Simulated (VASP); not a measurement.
Computed with PBE GGA, VASP's PBE PAW potentials (set 64) (plane waves; VASP).

The input files of a VASP run:

### KPOINTS
```
k-points along high-symmetry lines
15
Line-mode
Reciprocal
  0.000000   0.000000   0.000000 ! GAMMA
 -0.500000  -0.500000   0.000000 ! X

 -0.500000  -0.500000   0.000000 ! X
 -0.375000  -0.375000   0.250000 ! U

 -0.375000   0.000000   0.375000 ! K
  0.000000   0.000000   0.000000 ! GAMMA

  0.000000   0.000000   0.000000 ! GAMMA
  0.000000   0.000000   0.500000 ! L

  0.000000   0.000000   0.500000 ! L
 -0.500000  -0.250000   0.250000 ! W

 -0.500000  -0.250000   0.250000 ! W
 -0.500000  -0.500000   0.000000 ! X
```

**INCAR**
```
ALGO=Normal
EDIFF=1E-6
ENCUT=350
GGA=PE
ICHARG=11
ISMEAR=0
LASPH=T
LCHARG=F
LMAXMIX=4
LREAL=F
LWAVE=F
NELM=100
PREC=Accurate
SIGMA=0.05
SYSTEM=InAs
```

### POSCAR
```
InAs
6.1783110
  0.0000000000   0.4999999975   0.4999999975
  0.4999999975   0.0000000000   0.4999999975
  0.4999999975   0.4999999975   0.0000000000
In As
1 1
direct
  0.0000000000   0.0000000000   0.0000000000
  0.2500000000   0.2500000000   0.2500000000
```

POTCAR, in this order: In_d As (PBE.64 set). Program: vasp_std. Read from the step before: CHGCAR.

Output

File OSZICAR:
```
       N       E                     dE             d eps       ncg     rms          rms(c)
DAV:   1     0.998524927460E+02    0.99852E+02   -0.68996E+03  2348   0.112E+03
DAV:   2     0.467259412986E+00   -0.99385E+02   -0.96647E+02  2485   0.282E+02
DAV:   3    -0.637294743987E+01   -0.68402E+01   -0.67270E+01  3045   0.816E+01
DAV:   4    -0.654267247995E+01   -0.16973E+00   -0.16894E+00  2786   0.147E+01
DAV:   5    -0.654904194931E+01   -0.63695E-02   -0.63691E-02  3235   0.229E+00
DAV:   6    -0.654933807107E+01   -0.29612E-03   -0.29612E-03  3171   0.411E-01
DAV:   7    -0.654934326558E+01   -0.51945E-05   -0.51945E-05  3293   0.563E-02
DAV:   8    -0.654934334512E+01   -0.79542E-07   -0.79754E-07  1997   0.788E-03
   1 F= -.65493433E+01 E0= -.65477769E+01  d E =-.313292E-02
```

File OUTCAR:
```
 val. band max:        3.8820196290   @ k =   0.0000   0.0000   0.0000

 cond. band min:       4.1017074655   @ k =   0.0000   0.0000   0.0357



 k-point     1 :       0.0000    0.0000    0.0000
  band No.  band energies     occupation
      1     -10.3894      2.00000
      2     -10.3894      2.00000
      3     -10.3894      2.00000
      4     -10.2879      2.00000
      5     -10.2879      2.00000
      6      -7.5830      2.00000
      7       3.3573      2.00000
      8       3.8820      1.46870
      9       3.8820      1.46870
     10       3.8820      1.46869
     11       7.7544      0.00000
     12       7.7544      0.00000
     13       7.7544      0.00000

 k-point     2 :      -0.0357   -0.0357    0.0000
  band No.  band energies     occupation
      1     -10.3915      2.00000
      2     -10.3885      2.00000
      3     -10.3885      2.00000
      4     -10.2882      2.00000
      5     -10.2877      2.00000
      6      -7.5672      2.00000
      7       3.0473      2.00000
      8       3.8356      1.94734
      9       3.8356      1.94734
     10       4.1929      0.00000
     11       7.6843      0.00000
     12       7.8191      0.00000
     13       7.8191      0.00000

 k-point     3 :      -0.0714   -0.0714    0.0000
  band No.  band energies     occupation
      1     -10.3978      2.00000
      2     -10.3862      2.00000
      3     -10.3862      2.00000
      4     -10.2893      2.00000
      5     -10.2870      2.00000
      6      -7.5198      2.00000
      7       2.5739      2.00000
      8       3.7063      2.00000
      9       3.7063      2.00000
     10       4.6665      0.00000
     11       7.4986      0.00000
     12       8.0033      0.00000
     13       8.0033      0.00000

 k-point     4 :      -0.1071   -0.1071    0.0000
  band No.  band energies     occupation
      1     -10.4078      2.00000
      2     -10.3825      2.00000
      3     -10.3825      2.00000
      4     -10.2907      2.00000
...
```

The density is held fixed in this step, so its total energy and stress have no physical meaning. Unless said otherwise, spin-orbit coupling is left out, though it shifts the bands of the heavy elements here.

The compound is InAs in the zinc blende structure. It was relaxed first, which changed the volume by +6 %. The band edges printed at the top of OUTCAR don't bound a real gap: the 18 electrons fill nine bands, and bands 8 to 10 meet at Γ at 3.8820 eV, so the gap here is zero. The s-like conduction state has sunk below them, to 3.3573 eV. This is a failure of PBE, as real InAs is a semiconductor with a small direct gap.
